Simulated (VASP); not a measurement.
# SmI3 (Fm-3m) in VASP: a series of runs

The runs below take SmI3 through single point, with LDA+U.

Program: VASP 6.6.1. These are calculated values, not measurements. Logs are shortened: lines on timing, memory, paths and dates and some standing lists are left out, and cuts for length are marked.

### 1 The crystal as given

Symmetry: Fm-3m, No. 225, cubic system. Conventional cell: a = 7.422 Å, b = 7.422 Å, c = 7.422 Å, α = 90.00°, β = 90.00°, γ = 90.00°. Sm (site symmetry m-3m) is surrounded by 8 I at 3.21 Å. Around I (site symmetry m-3m) lie 8 I at 3.21 Å. Around I (site symmetry -43m) lie 4 Sm at 3.21 Å and 4 I at 3.21 Å.

The cell comes from a database or a generator and needn't be the stable form of this composition.

### 2 Single point, LDA+U, collinear spin, ferromagnetic start

The input, INCAR:

```
SYSTEM = SmI3
PREC = Accurate
ENCUT = 520
EDIFF = 1E-7
ISMEAR = 0
SIGMA = 0.05
LREAL = .FALSE.
LASPH = .TRUE.
NELM = 150
ALGO = Normal
ISIF = 2
LWAVE = .FALSE.
LCHARG = .TRUE.
ISPIN = 2
MAGMOM = 5 0 0 0
LORBIT = 11
NUPDOWN = 3
LMAXMIX = 6
LDAU = .TRUE.
LDAUTYPE = 2
LDAUL = 3 -1
LDAUU = 2 0
LDAUJ = 0 0
LDAUPRINT = 1
GGA = CA
LELF = .TRUE.
LVHAR = .TRUE.
NBANDS = 30
```

The input, KPOINTS:

```
Automatic mesh
0
G
  5 5 5
  0 0 0
```

The input, POSCAR:

```
SmI3
1.0
    0.0000000000      3.7109702700      3.7109702700
    3.7109702700      0.0000000000      3.7109702700
    3.7109702700      3.7109702700      0.0000000000
Sm I
1 3
Direct
    0.0000000000      0.0000000000      0.0000000000
    0.5000000000      0.5000000000      0.5000000000
    0.2500000000      0.2500000000      0.2500000000
    0.7500000000      0.7500000000      0.7500000000
```

Potentials or basis: VASP PAW PBE potentials, release 64 (Sm, I).

Run with:

```sh
> cat potpaw_PBE.64/Sm/POTCAR potpaw_PBE.64/I/POTCAR > POTCAR
> mpirun -np 1 vasp_std > vasp.out
```

OUTCAR:

```text
SYSTEM = SmI3
   PREC = Accurate
   ENCUT = 520
   EDIFF = 1E-7
   ISMEAR = 0
   LREAL = .FALSE.
   LASPH = .TRUE.
   NELM = 150
   ISIF = 2
   ISPIN = 2
   LORBIT = 11
   NUPDOWN = 3
   GGA = CA

 ion  position               nearest neighbor table
   1  0.000  0.000  0.000-   4 3.21   4 3.21   4 3.21   3 3.21   3 3.21   3 3.21   4 3.21   3 3.21

   2  0.500  0.500  0.500-   3 3.21   3 3.21   3 3.21   4 3.21   4 3.21   4 3.21   4 3.21   3 3.21

   3  0.250  0.250  0.250-   1 3.21   1 3.21   1 3.21   2 3.21   2 3.21   2 3.21   2 3.21   1 3.21

   4  0.750  0.750  0.750-   2 3.21   2 3.21   2 3.21   1 3.21   1 3.21   1 3.21   2 3.21   1 3.21

  LATTYP: Found a face centered cubic cell.
 ALAT       =     7.4219405400

  Lattice vectors:

 A1 = (   0.0000000000,   3.7109702700,   3.7109702700)
 A2 = (   3.7109702700,   0.0000000000,   3.7109702700)
 A3 = (   3.7109702700,   3.7109702700,   0.0000000000)

Analysis of symmetry for initial positions (statically):
=====================================================================
 Subroutine PRICEL returns:
 Original cell was already a primitive cell.

 Routine SETGRP: Setting up the symmetry group for a
 face centered cubic supercell.

 Subroutine GETGRP returns: Found 48 space group operations
 (whereof 48 operations were pure point group operations)
 out of a pool of 48 trial point group operations.

The static configuration has the point symmetry O_h .

Analysis of symmetry for dynamics (positions and initial velocities):
=====================================================================
 Subroutine PRICEL returns:
 Original cell was already a primitive cell.

 Routine SETGRP: Setting up the symmetry group for a
 face centered cubic supercell.

 Subroutine GETGRP returns: Found 48 space group operations
 (whereof 48 operations were pure point group operations)
 out of a pool of 48 trial point group operations.

The dynamic configuration has the point symmetry O_h .

Analysis of structural, dynamic, and magnetic symmetry:
=====================================================================
 Subroutine PRICEL returns:
 Original cell was already a primitive cell.

 Routine SETGRP: Setting up the symmetry group for a
 face centered cubic supercell.

 Subroutine GETGRP returns: Found 48 space group operations
 (whereof 48 operations were pure point group operations)
 out of a pool of 48 trial point group operations.

The overall configuration has the point symmetry O_h .

 Subroutine INISYM returns: Found 48 space group operations
 (whereof 48 operations are pure point group operations),
 and found     1 'primitive' translations

[... 129 lines left out ...]
spin component  1

  0.8520 -0.0000 -0.0967  0.0000  0.0000 -0.0000 -0.0000
 -0.0000  0.0354 -0.0000 -0.0000 -0.0000 -0.0000 -0.0000
 -0.0967 -0.0000  0.9019 -0.0000  0.0000  0.0000  0.0000
  0.0000 -0.0000 -0.0000  0.7771 -0.0000 -0.0000  0.0000
  0.0000 -0.0000  0.0000 -0.0000  0.9019 -0.0000  0.0967
 -0.0000 -0.0000  0.0000 -0.0000 -0.0000  0.9768 -0.0000
 -0.0000 -0.0000  0.0000  0.0000  0.0967 -0.0000  0.8520

spin component  2

  0.0080 -0.0000  0.0032 -0.0000 -0.0000  0.0000 -0.0000
 -0.0000  0.0157  0.0000  0.0000  0.0000 -0.0000 -0.0000
  0.0032  0.0000  0.0063  0.0000 -0.0000 -0.0000 -0.0000
 -0.0000  0.0000  0.0000  0.0105 -0.0000  0.0000 -0.0000
 -0.0000  0.0000 -0.0000 -0.0000  0.0063  0.0000 -0.0032
  0.0000 -0.0000 -0.0000  0.0000  0.0000  0.0038 -0.0000
 -0.0000 -0.0000 -0.0000 -0.0000 -0.0032 -0.0000  0.0080

 occupancies and eigenvectors

  o =  0.0038  v =  0.0000  0.0000  0.0000  0.0000  0.0000  0.0000  0.0000 -0.0001  0.0000  0.0001 -0.0000 -0.0000  1.0000 -0.0000      0.0000  0.0000  0.0000  0.0000  0.0000  0.0000  0.0000  0.0000  0.0000  0.0000  0.0000  0.0000  0.0000  0.0000
  o =  0.0038  v =  0.0000  0.0000  0.0000  0.0000  0.0000  0.0000  0.0000  0.0003 -0.0000 -0.0004 -0.0000  0.7906  0.0000  0.6124      0.0000  0.0000  0.0000  0.0000  0.0000  0.0000  0.0000  0.0000  0.0000  0.0000  0.0000  0.0000  0.0000  0.0000
  o =  0.0038  v =  0.0000  0.0000  0.0000  0.0000  0.0000  0.0000  0.0000 -0.6124  0.0000  0.7906 -0.0000  0.0004 -0.0001  0.0003      0.0000  0.0000  0.0000  0.0000  0.0000  0.0000  0.0000  0.0000  0.0000  0.0000  0.0000  0.0000  0.0000  0.0000
  o =  0.0105  v =  0.0000  0.0000  0.0000  0.0000  0.0000  0.0000  0.0000  0.0000 -0.0000  0.0000 -0.0084  0.6124 -0.0000 -0.7905      0.0000  0.0000  0.0000  0.0000  0.0000  0.0000  0.0000  0.0000  0.0000  0.0000  0.0000  0.0000  0.0000  0.0000
  o =  0.0105  v =  0.0000  0.0000  0.0000  0.0000  0.0000  0.0000  0.0000  0.7906  0.0000  0.6124  0.0002 -0.0000  0.0000  0.0000      0.0000  0.0000  0.0000  0.0000  0.0000  0.0000  0.0000  0.0000  0.0000  0.0000  0.0000  0.0000  0.0000  0.0000
  o =  0.0105  v =  0.0000  0.0000  0.0000  0.0000  0.0000  0.0000  0.0000  0.0002  0.0000  0.0001 -1.0000 -0.0051 -0.0000  0.0066      0.0000  0.0000  0.0000  0.0000  0.0000  0.0000  0.0000  0.0000  0.0000  0.0000  0.0000  0.0000  0.0000  0.0000
  o =  0.0157  v =  0.0000  0.0000  0.0000  0.0000  0.0000  0.0000  0.0000 -0.0000  1.0000 -0.0000  0.0000  0.0000  0.0000 -0.0000      0.0000  0.0000  0.0000  0.0000  0.0000  0.0000  0.0000  0.0000  0.0000  0.0000  0.0000  0.0000  0.0000  0.0000
  o =  0.0354  v = -0.0000 -1.0000 -0.0000 -0.0000 -0.0000 -0.0000 -0.0000  0.0000  0.0000  0.0000  0.0000  0.0000  0.0000  0.0000      0.0000  0.0000  0.0000  0.0000  0.0000  0.0000  0.0000  0.0000  0.0000  0.0000  0.0000  0.0000  0.0000  0.0000
  o =  0.7771  v = -0.0001  0.0000 -0.0001 -0.9993  0.0232  0.0000 -0.0300  0.0000  0.0000  0.0000  0.0000  0.0000  0.0000  0.0000      0.0000  0.0000  0.0000  0.0000  0.0000  0.0000  0.0000  0.0000  0.0000  0.0000  0.0000  0.0000  0.0000  0.0000
  o =  0.7771  v =  0.7906 -0.0000  0.6124 -0.0002 -0.0001 -0.0000  0.0002  0.0000  0.0000  0.0000  0.0000  0.0000  0.0000  0.0000      0.0000  0.0000  0.0000  0.0000  0.0000  0.0000  0.0000  0.0000  0.0000  0.0000  0.0000  0.0000  0.0000  0.0000
  o =  0.7771  v =  0.0002  0.0000  0.0001  0.0379  0.6119  0.0000 -0.7900  0.0000  0.0000  0.0000  0.0000  0.0000  0.0000  0.0000      0.0000  0.0000  0.0000  0.0000  0.0000  0.0000  0.0000  0.0000  0.0000  0.0000  0.0000  0.0000  0.0000  0.0000
  o =  0.9768  v = -0.6124 -0.0000  0.7906 -0.0000 -0.0000 -0.0000 -0.0000  0.0000  0.0000  0.0000  0.0000  0.0000  0.0000  0.0000      0.0000  0.0000  0.0000  0.0000  0.0000  0.0000  0.0000  0.0000  0.0000  0.0000  0.0000  0.0000  0.0000  0.0000
  o =  0.9768  v =  0.0000  0.0000 -0.0000 -0.0000 -0.6202 -0.6201 -0.4804  0.0000  0.0000  0.0000  0.0000  0.0000  0.0000  0.0000      0.0000  0.0000  0.0000  0.0000  0.0000  0.0000  0.0000  0.0000  0.0000  0.0000  0.0000  0.0000  0.0000  0.0000
  o =  0.9768  v =  0.0000 -0.0000 -0.0000  0.0000 -0.4902  0.7845 -0.3797  0.0000  0.0000  0.0000  0.0000  0.0000  0.0000  0.0000      0.0000  0.0000  0.0000  0.0000  0.0000  0.0000  0.0000  0.0000  0.0000  0.0000  0.0000  0.0000  0.0000  0.0000

 number of electron      36.9999997 magnetization       3.0000014

 Free energy of the ion-electron system (eV)
  ---------------------------------------------------
  ext. energy  EPLUGINS =         0.00000000
  ---------------------------------------------------
  free energy    TOTEN  =       -14.96496728 eV

  energy without entropy =      -14.95297396  energy(sigma->0) =      -14.95897062

 E-fermi :  10.6511     XC(G=0): -10.9300

 val. band max:       10.6019425461   @ k =  -0.4000   0.4000   0.0000
 cond. band min:       7.0698868145   @ k =  -0.4000   0.2000   0.0000
 fundamental gap:     -3.5320557317
 Fermi energy:         7.0694918363

 spin component 1

 k-point     1 :       0.0000    0.0000    0.0000
  band No.  band energies     occupation
      1     -31.6458      1.00000
      2     -11.2971      1.00000
      3     -11.2971      1.00000
      4     -11.2971      1.00000
      5      -7.5038      1.00000
      6      -4.6752      1.00000
[... 319 lines left out ...]
     29      12.6673      0.00000
     30      14.0453      0.00000
 Fermi energy:        10.6510989956

 spin component 2

 k-point     1 :       0.0000    0.0000    0.0000
  band No.  band energies     occupation
      1     -29.6003      1.00000
      2      -9.9065      1.00000
      3      -9.9065      1.00000
      4      -9.9065      1.00000
      5      -7.8075      1.00000
      6      -4.8955      1.00000
[... 319 lines left out ...]
     29      12.9071      0.00000
     30      14.0664      0.00000

------------------------ aborting loop because EDIFF is reached ----------------------------------------

  FORCE on cell =-STRESS in cart. coord.  units (eV):
  Direction    XX          YY          ZZ          XY          YZ          ZX
  --------------------------------------------------------------------------------------
  -------------------------------------------------------------------------------------
  Total        7.2422368      7.2422368      7.2422368      0.0000000      0.0000000     -0.0000000
  in kB      113.5248365    113.5248365    113.5248365      0.0000000      0.0000000     -0.0000000
  external PRESSURE =     113.5248365 kB  Pullay stress =       0.0000000 kB

 VOLUME and BASIS-vectors are now :
 -----------------------------------------------------------------------------
  energy-cutoff  :      520.00
  volume of cell :      102.21
      direct lattice vectors                 reciprocal lattice vectors
     0.000000000  3.710970270  3.710970270    -0.134735652  0.134735652  0.134735652
     3.710970270  0.000000000  3.710970270     0.134735652 -0.134735652  0.134735652
     3.710970270  3.710970270  0.000000000     0.134735652  0.134735652 -0.134735652

 POSITION                                       TOTAL-FORCE (eV/Angst)
 -----------------------------------------------------------------------------------
      0.00000      0.00000      0.00000        -0.000000     -0.000000      0.000000
      3.71097      3.71097      3.71097        -0.000000     -0.000000      0.000000
      1.85549      1.85549      1.85549         0.000000      0.000000     -0.000000
      5.56646      5.56646      5.56646        -0.000000     -0.000000      0.000000
 -----------------------------------------------------------------------------------
    total drift:                               -0.000000      0.000000      0.000000

  FREE ENERGIE OF THE ION-ELECTRON SYSTEM (eV)
  ---------------------------------------------------
  free  energy   TOTEN  =       -14.9649672828 eV

  energy  without entropy=      -14.9529739639  energy(sigma->0) =      -14.95897062

 total charge

# of ion       s       p       d       f       tot
--------------------------------------------------
    1        2.011   5.578   0.585   5.348  13.522
    2        1.563   2.617   0.090   0.000   4.270
    3        1.529   2.734   0.073   0.000   4.336
    4        1.529   2.734   0.073   0.000   4.336
--------------------------------------------------
tot          6.631  13.664   0.821   5.348  26.465

 magnetization (x)

# of ion       s       p       d       f       tot
--------------------------------------------------
    1       -0.018  -0.081  -0.234   5.234   4.901
    2       -0.017  -0.459  -0.037   0.000  -0.513
    3       -0.009  -0.209  -0.026   0.000  -0.244
    4       -0.009  -0.209  -0.026   0.000  -0.244
--------------------------------------------------
tot         -0.052  -0.958  -0.323   5.234   3.900
```

It took 98 s on 1 thread of Intel Xeon Platinum 8375C at 2.90GHz (Ice Lake), shared host; peak memory 0.25 GiB.

Results:

```
Free energy                                           : -14.9650 eV
Pressure                                              : 11.4 GPa
Net moment                                            : 3.00 μB per cell
Site moments                                          : Sm +4.90; I -0.51, -0.24 μB
Valence electrons inside the program's atomic spheres : Sm 13.52; I 4.27, 4.34
```

Eigenvalues of the final occupation matrices:
```
    site  spin  trace                         eigenvalues
site 1 f     1   5.30  0.04 0.78 0.78 0.78 0.98 0.98 0.98
site 1 f     2   0.06  0.00 0.00 0.00 0.01 0.01 0.01 0.02
```

Caveat: the magnetic or orbital state may not be the lowest; the moment is held away from its start; the PAW data sets were made with another functional, which shifts forces and pressure a little; spin-orbit coupling is left out, which moves the levels of the heavy elements; the total moment is fixed, so each spin has its own Fermi level. The state reached can hang on the start; a lower one may exist.

### 3 Single point, LDA+U, collinear spin, ferromagnetic start

The input, INCAR:

```
SYSTEM = SmI3
ALGO = Fast
EDIFF = 1E-7
ENCUT = 520
GGA = CA
ISIF = 2
ISMEAR = 0
ISPIN = 2
LASPH = .True.
LCHARG = .True.
LDAU = .True.
LDAUJ = 0 0
LDAUL = 3 -1
LDAUPRINT = 1
LDAUTYPE = 2
LDAUU = 3 0
LELF = .True.
LMAXMIX = 6
LORBIT = 11
LREAL = .False.
LVHAR = .True.
LWAVE = .False.
MAGMOM = 5 0 0 0
NBANDS = 30
NELM = 150
PREC = Accurate
SIGMA = 0.05
```

The input, KPOINTS:

```
k-points
0
Gamma
  5 5 5
  0 0 0
```

POSCAR is that of step 2.

Potentials or basis: VASP PAW PBE potentials, release 64 (Sm, I).

Run with:

```sh
> cat potpaw_PBE.64/Sm/POTCAR potpaw_PBE.64/I/POTCAR > POTCAR
> mpirun -np 1 vasp_std > vasp.out
```

Wall time 4.7 min (1 thread of Intel Xeon Platinum 8375C at 2.90GHz (Ice Lake), shared host); peak memory 0.27 GiB.

Results (log left out):

| Item | Value |
| --- | --- |
| Free energy | -17.6408 eV |
| Pressure | 14.8 GPa |
| Band gap on the k mesh | none (metal or under the smearing width) |
| Net moment | 5.48 μB per cell |
| Site moments | Sm +5.50; I -0.11, -0.05 μB |
| Valence electrons inside the program's atomic spheres | Sm 13.60; I 4.34, 4.38 |

Levels at points of the mesh, in eV from the Fermi level:
Spin up:
```csv
k point,band 18,band 19,band 20,band 21,band 22,band 23,band 24,band 25
"(0.00, 0.00, 0.00)",-0.57,-0.57,-0.01,-0.01,-0.01,0.94,2.61,3.06
```
Spin down:
```
           k point  band 12  band 13  band 14  band 15  band 16  band 17  band 18  band 19  band 20  band 21
(0.00, 0.00, 0.00)    -4.13    -4.13    -0.38    -0.38    -0.38     1.25     1.25     5.08     5.17     5.76
```

Eigenvalues of the final occupation matrices:
| site | spin | trace | eigenvalues |
| --- | --- | --- | --- |
| site 1 f | 1 | 5.56 | 0.02 0.87 0.87 0.87 0.97 0.97 0.97 |
| site 1 f | 2 | 0.02 | 0.00 0.00 0.00 0.00 0.00 0.00 0.01 |

Caveat: the magnetic or orbital state may not be the lowest; the PAW data sets were made with another functional, which shifts forces and pressure a little; spin-orbit coupling is left out, which moves the levels of the heavy elements.
